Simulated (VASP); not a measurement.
# YbAg3 (Pm-3m) in VASP: notebook, part 3 of 3

VASP 6.6.1.

### Step 4. Single point, PBEsol

This run uses another cell than the first one, of 19.70 Å³/atom, 1.042 times its volume.

The input, INCAR:

```
SYSTEM = YbAg3
PREC     = Accurate       ! precision mode
ENCUT    = 520            ! plane-wave cutoff, eV
EDIFF    = 1E-6           ! SCF threshold, eV
ISMEAR   = 0              ! smearing method
SIGMA    = 0.05           ! smearing width, eV
LREAL    = .False.        ! projectors in reciprocal space
LASPH    = .True.         ! aspherical terms in the spheres
NELM     = 80             ! most SCF steps
ALGO     = Normal         ! electronic algorithm
ISIF     = 2              ! what is computed and relaxed
LWAVE    = .False.        ! write WAVECAR
LCHARG   = .False.        ! write CHGCAR
GGA      = PS             ! functional
NBANDS   = 36             ! bands
```

The input, KPOINTS:

```
regular mesh
0
Gamma
  8 8 8
  0 0 0
```

The input, POSCAR:

```
YbAg3
1.0
    4.2871886305      0.0000000000      0.0000000000
    0.0000000000      4.2871886305      0.0000000000
    0.0000000000      0.0000000000      4.2871886305
Yb Ag
1 3
Direct
    0.0000000000      0.0000000000      0.0000000000
    0.0000000000      0.5000000000      0.5000000000
    0.5000000000      0.5000000000      0.0000000000
    0.5000000000      0.0000000000      0.5000000000
```

Potentials or basis: VASP PAW PBE potentials, release 64 (Yb, Ag).

The run is started by

```
$ cat potpaw_PBE.64/Yb/POTCAR potpaw_PBE.64/Ag/POTCAR > POTCAR
$ mpirun -np 1 vasp_std > vasp.out
```

OUTCAR:

```text
SYSTEM = YbAg3
   PREC = Accurate
   ENCUT = 520
   EDIFF = 1E-6
   ISMEAR = 0
   LREAL = .False.
   LASPH = .True.
   NELM = 80
   ISIF = 2
   GGA = PS

 ion  position               nearest neighbor table
   1  0.000  0.000  0.000-   2 3.03   3 3.03   4 3.03   2 3.03   4 3.03   2 3.03   3 3.03   2 3.03
                             3 3.03   4 3.03   4 3.03   3 3.03
   2  0.000  0.500  0.500-   1 3.03   3 3.03   4 3.03   1 3.03   3 3.03   1 3.03   4 3.03   1 3.03
                             3 3.03   4 3.03   3 3.03   4 3.03
   3  0.500  0.500  0.000-   1 3.03   2 3.03   4 3.03   2 3.03   4 3.03   1 3.03   4 3.03   4 3.03
                             1 3.03   2 3.03   2 3.03   1 3.03
   4  0.500  0.000  0.500-   1 3.03   2 3.03   3 3.03   1 3.03   3 3.03   2 3.03   3 3.03   3 3.03
                             1 3.03   2 3.03   1 3.03   2 3.03

  LATTYP: Found a simple cubic cell.
 ALAT       =     4.2871886305

  Lattice vectors:

 A1 = (   4.2871886305,   0.0000000000,   0.0000000000)
 A2 = (   0.0000000000,   4.2871886305,   0.0000000000)
 A3 = (   0.0000000000,   0.0000000000,   4.2871886305)

Analysis of symmetry for initial positions (statically):
=====================================================================
 Subroutine PRICEL returns:
 Original cell was already a primitive cell.
[... 179 lines left out ...]
 fundamental gap:      0.0324748431
 Fermi energy:         6.3187406802

 k-point     1 :       0.0000    0.0000    0.0000
  band No.  band energies     occupation
      1     -45.1007      2.00000
      2     -17.4597      2.00000
      3     -17.4597      2.00000
      4     -17.4597      2.00000
      5      -1.0080      2.00000
      6       0.1728      2.00000
[... 925 lines left out ...]
     35      11.3868      0.00000
     36      13.8872      0.00000

 [... further k-points ...]

------------------------ aborting loop because EDIFF is reached ----------------------------------------

  FORCE on cell =-STRESS in cart. coord.  units (eV):
  Direction    XX          YY          ZZ          XY          YZ          ZX
  --------------------------------------------------------------------------------------
  -------------------------------------------------------------------------------------
  Total        0.2022168      0.2022168      0.2022168      0.0000000     -0.0000000     -0.0000000
  in kB        4.1115919      4.1115919      4.1115919      0.0000000     -0.0000000     -0.0000000
  external PRESSURE =       4.1115919 kB  Pullay stress =       0.0000000 kB

 VOLUME and BASIS-vectors are now :
 -----------------------------------------------------------------------------
  energy-cutoff  :      520.00
  volume of cell :       78.80
      direct lattice vectors                 reciprocal lattice vectors
     4.287188631  0.000000000  0.000000000     0.233253091  0.000000000  0.000000000
     0.000000000  4.287188631  0.000000000     0.000000000  0.233253091  0.000000000
     0.000000000  0.000000000  4.287188631     0.000000000  0.000000000  0.233253091

 POSITION                                       TOTAL-FORCE (eV/Angst)
 -----------------------------------------------------------------------------------
      0.00000      0.00000      0.00000         0.000000      0.000000      0.000000
      0.00000      2.14359      2.14359         0.000000      0.000000      0.000000
      2.14359      2.14359      0.00000         0.000000      0.000000      0.000000
      2.14359      0.00000      2.14359         0.000000      0.000000      0.000000
 -----------------------------------------------------------------------------------
    total drift:                                0.000000     -0.000000     -0.000000

  FREE ENERGIE OF THE ION-ELECTRON SYSTEM (eV)
  ---------------------------------------------------
  free  energy   TOTEN  =       -14.2932396780 eV

  energy  without entropy=      -14.2874495940  energy(sigma->0) =      -14.29034464
```

OSZICAR:

```text
N       E                     dE             d eps       ncg     rms          rms(c)
DAV:   1     0.424416423604E+03    0.42442E+03   -0.23990E+04  3856   0.985E+03
DAV:   2     0.339232926477E+02   -0.39049E+03   -0.37482E+03  3956   0.116E+03
DAV:   3    -0.113440618167E+02   -0.45267E+02   -0.44222E+02  3744   0.191E+02
[... 15 lines left out ...]
DAV:  19    -0.142932450822E+02   -0.21480E-06   -0.15169E-04  4624   0.145E-01    0.373E-01
DAV:  20    -0.142932446694E+02    0.41289E-06   -0.45378E-05  4008   0.124E-01    0.183E-01
DAV:  21    -0.142932423354E+02    0.23340E-05   -0.14039E-05  3176   0.103E-01    0.141E-01
DAV:  22    -0.142932402722E+02    0.20631E-05   -0.57446E-06  2752   0.708E-02    0.123E-01
DAV:  23    -0.142932396780E+02    0.59419E-06   -0.10764E-06  1736   0.308E-02
   1 F= -.14293240E+02 E0= -.14290345E+02  d E =-.579008E-02
```

Wall time 2.6 min (1 thread of Intel Xeon Platinum 8259CL at 2.50GHz (Skylake/Cascade Lake), shared host); peak memory 0.25 GiB.

Results:

- Free energy: -14.2932 eV
- Pressure: 0.4 GPa

Caveat: the PAW data sets were made with another functional, which shifts forces and pressure a little; spin-orbit coupling is left out, which moves the levels of the heavy elements; without U or exact exchange the f levels are misplaced, which can shift volumes. Spin polarisation is off, so any magnetic state and its effect on volume and gap are missing.

### Step 5. Single point, PBEsol (volume scaled by 1.020)

The input, INCAR:

```
SYSTEM = YbAg3
PREC = Accurate
ENCUT = 520
EDIFF = 1E-7
ISMEAR = 0
SIGMA = 0.05
LREAL = .FALSE.
LASPH = .TRUE.
NELM = 60
ALGO = Normal
ISIF = 2
LWAVE = .FALSE.
LCHARG = .FALSE.
GGA = PS
NBANDS = 36
```

The input, KPOINTS:

```
regular mesh
0
G
  8 8 8
  0 0 0
```

The input, POSCAR:

```
YbAg3
1.0
    4.3155814356      0.0000000000      0.0000000000
    0.0000000000      4.3155814356      0.0000000000
    0.0000000000      0.0000000000      4.3155814356
Yb Ag
1 3
Direct
    0.0000000000      0.0000000000      0.0000000000
    0.0000000000      0.5000000000      0.5000000000
    0.5000000000      0.5000000000      0.0000000000
    0.5000000000      0.0000000000      0.5000000000
```

The run is started by

```
$ cat potpaw_PBE.64/Yb/POTCAR potpaw_PBE.64/Ag/POTCAR > POTCAR
$ mpirun -np 1 vasp_std > vasp.out
```

It took 2.8 min on 1 thread of Intel Xeon Platinum 8259CL at 2.50GHz (Skylake/Cascade Lake), shared host; peak memory 0.25 GiB.

It converged, with:

| Property | Result |
| --- | --- |
| Free energy | -14.2862 eV |
| Pressure | -1.7 GPa |

Levels at points of the mesh, in eV from the Fermi level:
```tsv
k point	band 26	band 27	band 28	band 29	band 30	band 31
(0.00, 0.00, 0.00)	-0.22	-0.17	1.74	1.74	1.78	1.78
(0.50, 0.00, 0.00)	-0.15	-0.14	-0.14	1.50	1.50	1.72
(0.50, 0.50, 0.00)	-0.16	-0.15	-0.15	-0.15	-0.12	2.46
(0.50, 0.50, 0.50)	-0.18	0.10	0.17	0.17	0.17	0.24
```

Caveat: the cell differs from its parent crystal (volume scaled by 1.020); the PAW data sets were made with another functional, which shifts forces and pressure a little; spin-orbit coupling is left out, which moves the levels of the heavy elements; without U or exact exchange the f levels are misplaced, which can shift volumes. Spin polarisation is off, so any magnetic state and its effect on volume and gap are missing.

### Step 6. Overview

| cell | gap on the mesh (eV) | pressure (GPa) |
| --- | --- | --- |
| a = 4.229 Å, 4 atoms | none | 3.7 |
| a = 4.258 Å, 4 atoms | none | 1.4 |
| a = 4.287 Å, 4 atoms | none | 0.4 |
| a = 4.316 Å, 4 atoms | none | -1.7 |

Alike in all rows: task single point; level PBEsol; potentials or basis VASP PAW PBE potentials, release 64 (Yb, Ag); no spin polarisation; k mesh 8 × 8 × 8; cutoff (eV) 520; smearing gaussian 0.05 eV.

Caveats: the PAW data sets were made with another functional, which shifts forces and pressure a little; spin-orbit coupling is left out, which moves the levels of the heavy elements; without U or exact exchange the f levels are misplaced, which can shift volumes.

Total energies depend on the potentials used, so only differences within one code and one set of settings carry meaning.
